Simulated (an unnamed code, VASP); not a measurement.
# SiTe2 in two plane-wave programs, part 2 of 2

Wanted: the spread between two codes on one cell, functional and k mesh. The cell is generated by rule, not measured, and may not be a known phase. The cell is taken from a series of runs on this material, whose earlier steps may have relaxed, scaled, displaced or heated it; both programs get it as it stands.

VASP 6.6.1 and the unnamed code.

So far: Starting point; VASP: relaxation of cell and atoms, r2SCAN.

The structure was built from a prototype and need not be the compound's stable phase.

## (3) the unnamed code: relaxation of cell and atoms, r2SCAN

Level of this step: the unnamed code beside VASP: Kohn-Sham DFT, plane waves, r2SCAN (unnamed code).

The unnamed code runs on its default PAW (the set named soft_2) files.

The same cell, functional, mesh and smearing now go to the unnamed code, which takes its cutoff from its data sets.

Input file input.yaml:

```yaml
crystal:
  lattice:
    - [6.3769571912, 0.0, 0.0]
    - [0.0, 6.4980457937, 0.0]
    - [0.0, 0.0, 3.9292263957]
  atoms:
    - { symbol: Si, position: [0.0, 0.0, 0.0] }
    - { symbol: Si, position: [0.5, 0.5, 0.5] }
    - { symbol: Te, position: [0.3636612066, 0.2438494691, 0.0] }
    - { symbol: Te, position: [0.6363387934, 0.7561505309, 0.0] }
    - { symbol: Te, position: [0.8636612066, 0.2561505309, 0.5] }
    - { symbol: Te, position: [0.1363387934, 0.7438494691, 0.5] }
kpoints:
  mp_grid: { grid: [6, 6, 10] }
hamiltonian:
  xc: r2scan
scf:
  occupations: { method: methfessel_paxton, width: 0.2 }
output:
  forces: true
  stress: true
  eigenvalues: true
relax:
  adjacent_minimum: "off"
  f_tol: 0.001
  max_steps: 60
  cell: { stress_tol: 0.01 }
```

The run is started by

```sh
$ dft run input.yaml --threads 8 --pin off --max-ram 14336MiB --backend cpu --events-out ev --progress --plain --runs-dir out
```

Numbers of over 12 decimals in the logs are rounded to 6 here.

The program printed:

```text
Engine: dft, aarch64-unknown-linux-gnu
Pseudopotentials: kind: paw
Pseudopotential: Si, paw, valence charge 4, recommended cutoff 500 eV (meta_gga), Si.paw
Pseudopotential: Te, paw, valence charge 16, recommended cutoff 500 eV (meta_gga), Te.paw
Functional definition: r2SCAN
  parameter k0 = 0.174
  parameter k1 = 0.065
  parameter a1 = 4.9479
  exchange = r2scan_x(k0 = k0, k1 = k1, a1 = a1)
  correlation = r2scan_c
Crystal: 6 atoms, lattice volume = 162.818 Å³
Basis set: ecut = 500 eV, 4135 PW (Γ), exchange–correlation on 192×192×120 points (64 copies of the dense FFT grid, shifted against one another)
Bands: 44, of which v1, the nominal top of the filled ones, is band 36 counted from 1 (35 counted from 0)
Symmetry: 8 space group operations
Space group: Pnnm (ITA 58), of the structure as read, at distance tolerance 5.5e-5 Å
k-points: 96 of 360
Non-local potential: Si, projectors of the file, l = 0: 2, l = 1: 2, l = 2: 2
Non-local potential: Te, projectors of the file, l = 0: 2, l = 1: 2, l = 2: 2, l = 3: 2
PAW form: soft (Blöchl's): semilocal exchange-correlation on the pseudo side does not see the compensation charge
PAW frozen core: Si, regenerated for the run's functional (the file was generated under x = pbe(κ = 0.804, μ = 0.219515), c = pbe(β = 0.066725))
PAW frozen core: Te, regenerated for the run's functional (the file was generated under x = pbe(κ = 0.804, μ = 0.219515), c = pbe(β = 0.066725))
PAW one-centre angular grid: Si, 302 points (default); XC on 160 Gauss nodes
PAW one-centre angular grid: Te, 590 points (default); XC on 160 Gauss nodes
Initial density: superposition of atomic densities (neutral atoms: chi_scale 0, normalization atom), corrected by the library's trained network
Initial wavefunctions: pseudopotential atomic-orbital guess
Functional: x = r2scan, c = r2scan; τ floored in thin density (d = 2e-4 eV/Å³)
SCF iter   1: F=—  HF=-29255.994929 eV  |F-HF|=—  |Δ(HF+E_count)|=         —  Δρ=5.20e-3  dr2=8.64e-2  dr2_τ=7.56e-3  ethr=1.77e-3  ⟨swp⟩=7.3  Hψ=17607  notcnv=0
preconditioner: auto → Kerker (q_TF=auto, 2.381 Å⁻¹)  [metal: Δε(μ)=0.004 eV  Ē_g=8.745 eV  σ=0.200 eV  W_gap=0.02  n_scr=38 (ndim 8)  ℏωp=16.5 eV  f_vac=0.008  D(μ)=2.15/eV (n_scr^D=8)]
SCF iter   2: F=—  HF=-29256.035430 eV  |F-HF|=—  |Δ(HF+E_count)|=   4.05e-2  S|Δr|=    0.00e0  Δρ=3.17e-3  dr2=2.82e-2  dr2_τ=1.18e-4  ethr=1.20e-4  ⟨swp⟩=2.0  Hψ=6133  notcnv=0
SCF iter   3: F=—  HF=-29256.030981 eV  |F-HF|=—  |Δ(HF+E_count)|=   4.45e-3  S|Δr|=    0.00e0  Δρ=5.32e-4  dr2=3.63e-4  dr2_τ=1.25e-5  ethr=3.92e-5  ⟨swp⟩=2.0  Hψ=5188  notcnv=0
SCF iter   4: F=—  HF=-29256.031106 eV  |F-HF|=—  |Δ(HF+E_count)|=   1.25e-4  S|Δr|=    0.00e0  Δρ=2.16e-4  dr2=9.15e-5  dr2_τ=8.05e-7  ethr=5.04e-7  ⟨swp⟩=3.0  Hψ=8498  notcnv=0
SCF iter   5: F=—  HF=-29256.031160 eV  |F-HF|=—  |Δ(HF+E_count)|=   5.35e-5  S|Δr|=    0.00e0  Δρ=7.02e-5  dr2=1.58e-5  dr2_τ=1.19e-7  ethr=1.27e-7  ⟨swp⟩=2.0  Hψ=5223  notcnv=0
SCF iter   6: F=—  HF=-29256.031164 eV  |F-HF|=—  |Δ(HF+E_count)|=   4.09e-6  S|Δr|=    0.00e0  Δρ=2.08e-5  dr2=1.66e-6  dr2_τ=7.60e-9  ethr=2.19e-8  ⟨swp⟩=2.0  Hψ=5533  notcnv=0
SCF iter   7: F=—  HF=-29256.031164 eV  |F-HF|=—  |Δ(HF+E_count)|=   2.90e-7  S|Δr|=    0.00e0  Δρ=6.48e-6  dr2=1.11e-7  dr2_τ=9.88e-10  ethr=2.30e-9  ⟨swp⟩=2.0  Hψ=5432  notcnv=0
SCF iter   8: F=-29256.031164 eV  HF=-29256.031164 eV  |F-HF|=1.38e-10  |Δ(HF+E_count)|=   8.16e-9  S|Δr|=    0.00e0  Δρ=1.55e-6  dr2=6.90e-9  dr2_τ=4.74e-11  ethr=1.39e-10  ⟨swp⟩=10.5  Hψ=17378  notcnv=0
SCF 1 converged in 8 iterations: F = -29256.031164 eV  dr2 = 6.90e-9
  greatest PAW one-centre occupation: 0.997 electrons in one spin orbital (limit 2), on the Te atom at site 5 (counted from 0), in its partial waves of l = 2
relax step   1: F+E_penalty+E_count = -29256.03116439 eV  Δ(F+E_penalty+E_count) = +0.000e0 eV  max|allowed force component| = 2.880e-3 eV/Å  Δτ_max = 0.0000 Å  P = +0.006 GPa  Ω = 162.818 Å³  (8 SCF iters, dr2 threshold 1.00e-7 eV, accepted)
[...]
relax step   3: F+E_penalty+E_count = -29256.03138151 eV  Δ(F+E_penalty+E_count) = -1.074e-4 eV  max|allowed force component| = 3.877e-3 eV/Å  Δτ_max = 0.0033 Å  P = +0.000 GPa  Ω = 162.834 Å³  energy of the carried Pulay correction = -1.617e-6 eV  (6 SCF iters, dr2 threshold 1.41e-8 eV, accepted)
[...]
relax step   4: F+E_penalty+E_count = -29256.03138936 eV  Δ(F+E_penalty+E_count) = -7.842e-6 eV  max|allowed force component| = 4.159e-5 eV/Å  Δτ_max = 0.0005 Å  P = -0.002 GPa  Ω = 162.859 Å³  energy of the carried Pulay correction = -4.282e-6 eV  (5 SCF iters, dr2 threshold 9.54e-10 eV, accepted)
[...]
relax step   5: F+E_penalty+E_count = -29256.03139345 eV  Δ(F+E_penalty+E_count) = -4.090e-6 eV  max|allowed force component| = 4.549e-5 eV/Å  Δτ_max = 0.0000 Å  P = -0.002 GPa  Ω = 162.859 Å³  stress off target by 2.66e-3 GPa  SCF on the basis re-selected at this cell (its energy is not comparable with the rows above)  (6 SCF iters)
basis re-selected at this cell: Δ(F+E_penalty+E_count) = -4.090e-6 eV, ΔP = -0.000 GPa vs the last step (what re-selecting the basis moved, of the pressure what is left beyond the Pulay correction that the steps carried, after the strain that the cell walked since its last selection, with what the two solves' SCF thresholds leave and, on support functions, any second-order correction that the steps lacked; it is no m [...]
SCF converged after 6 iterations
Stability not checked: this state was not tested for a lower state beside it, because cold or Methfessel-Paxton smearing, or corrected tetrahedra, fill the levels in a way that the test cannot read (fill_not_monotonic; see scf.lower_state_search)
Free energy (F): -29256.031393 eV
Harris-Foulkes:  -29256.031393 eV  (|F-HF|=2.18e-11)
Internal energy: -29256.033028 eV  (E = F + TS)
E sigma→0 (E₀):  -29256.031802 eV
Entropy (-TS):   0.001634 eV (0.272 meV/atom)
Fermi energy:    9.022994 eV
--- Per-component energies (eV) ---
  E_band       = -1044.877248
  E_kinetic    = 801.014808
  E_local      = -5051.216906  (includes V_loc(G=0)·N_el)
  E_nonlocal   = -1193.866842
  E_hartree    = 3241.788925
  E_xc         = -562.655019
  E_vxc        = -545.230472  (∫ρ·V_xc dr)
  E_paw        = -19784.034946  (= ΣΔE_a)
  E_vpaw       = -1570.439836  (= ΣTr[D̂ρ^β])
  E_aug_tail   = -0.000149  (compensation charges beyond the density's cutoff)
  E_vtau       = 31.284288  (kinetic-family band-sum trace: ∫τ·v_τ [+ j·A + Jᵃ·Aᵃ] dr)
  E_ewald      = -6708.049455
  E_core_change = 0.986556  (= ΣΔE_core)
  E_smearing   = 0.001634  (= −TS)
  E_closure    = 0.000000  (closes the sum)
  Σ components = -29256.031393   (vs F -29256.031393, Δ=0.00e0)
--- Forces (eV/Å), atoms counted from 1 ---
  atom   1  Si     0.00000000     0.00000000     0.00000000
  atom   2  Si     0.00000000     0.00000000     0.00000000
  atom   3  Te     0.00004549     0.00001582    -0.00000000
  atom   4  Te    -0.00004549    -0.00001582     0.00000000
  atom   5  Te     0.00004549    -0.00001582    -0.00000000
  atom   6  Te    -0.00004549     0.00001582     0.00000000
  max |Σ_I F_I| component: 1.73e-18 eV/Å
--- Stress (GPa, compression-positive) ---
       -0.000932      -0.000000       0.000000
       -0.000000      -0.002659       0.000000
        0.000000       0.000000      -0.001806
  P = ⅓ Tr σ = -0.0018 GPa (-0.018 kbar)
--- Band table (eV; the first three rows and the last of 96) ---
  k-point 0: bands = [... 32 lower, 7.8533, 8.5006, 8.5690, 9.5335, 9.5545, 9.9892, 11.1390, 11.3510, ... 4 higher]
  k-point 1: bands = [... 32 lower, 7.9098, 8.6709, 8.7939, 9.5003, 9.7471, 10.1754, 11.5466, 11.5773, ... 4 higher]
  k-point 2: bands = [... 32 lower, 6.8249, 8.6873, 8.8921, 9.0668, 9.2652, 11.0587, 11.9588, 12.1535, ... 4 higher]
  k-point 95: bands = [... 32 lower, 7.4350, 7.4350, 8.4948, 8.4948, 8.7771, 8.7771, 11.2963, 11.2963, ... 4 higher]
--- Relaxed structure (4 steps of the walk, 4 accepted, 1 SCFs on fresh bases) ---
  F+E_penalty+E_count = -29256.03139345 eV   max|allowed force component| = 4.549e-5 eV/Å   (the final SCF, on the basis selected at the relaxed cell)
  cell:  # Å, volume = 162.8592 Å³
    - [6.360352, 0, 0]
    - [0, 6.504559, 0]
    - [0, 0, 3.936528]
  atoms:
    - { symbol: Si, position: [0, 0, 0] }
    - { symbol: Si, position: [0.5, 0.500000, 0.500000] }
    - { symbol: Te, position: [0.363636, 0.244246, 0] }
    - { symbol: Te, position: [0.636364, 0.755754, 0] }
    - { symbol: Te, position: [0.863636, 0.255754, 0.500000] }
    - { symbol: Te, position: [0.136364, 0.744246, 0.500000] }
```

The job ended after 92 s (8 threads of Arm Neoverse N1, shared host; peak memory 1.4 GiB).

## (4) Comparison

Known differences besides the potentials themselves: VASP keeps PBE cores, the unnamed code makes them for the functional; the data sets hold 72 valence electrons in the unnamed code (on its default PAW (the set named soft_2) files) and 32 in VASP; the cutoff is 500 eV in the unnamed code and 550 eV in VASP; the unnamed code adds a Pulay correction to the stress that steers its cell, VASP none. Total energies have different zeros and are not compared.

The two programs side by side:

| quantity | unnamed code | VASP | difference |
| --- | --- | --- | --- |
| volume (Å³) | 162.86 | 162.85 | +0.01 % |
| edge a after relaxation, in the typed setting (Å) | 6.360 | 6.359 | +0.03 % |
| edge b after relaxation, in the typed setting (Å) | 6.505 | 6.505 | -0.01 % |
| edge c after relaxation, in the typed setting (Å) | 3.937 | 3.937 | -0.01 % |

## (5) Outcome

```json
{
 "difference in edge a after relaxation, in the typed setting (relaxation of cell and atoms, r2SCAN)": "0.027 %"
}
```

**Reading.** The difference in edge a after relaxation, in the typed setting is 0.027 % (relaxation of cell and atoms, r2SCAN), within the 1.2 % picked in this series as the mark of a large difference, as far as the stopping tolerances let one tell. The data sets hold unlike numbers of valence electrons (72 in the unnamed code and 32 in VASP), so part of the differences may come from the potentials. How closely two codes agree says nothing of how well the functional describes the real material.

[Lines on the potential files, build, host, timing and source positions are cut from VASP's logs without a mark.]

[Logs are printed without paths, hosts, clocks, repeated set-up lines and the standing remarks that a program may print on its own settings, such as how far it seeks lower states.]

[Hosts, paths, dates, database ids (printed as entryN), source tags and the programs' standing remarks are cut or masked in the printed files.]

[VASP runs that did not converge can be left out without a line of their own.]
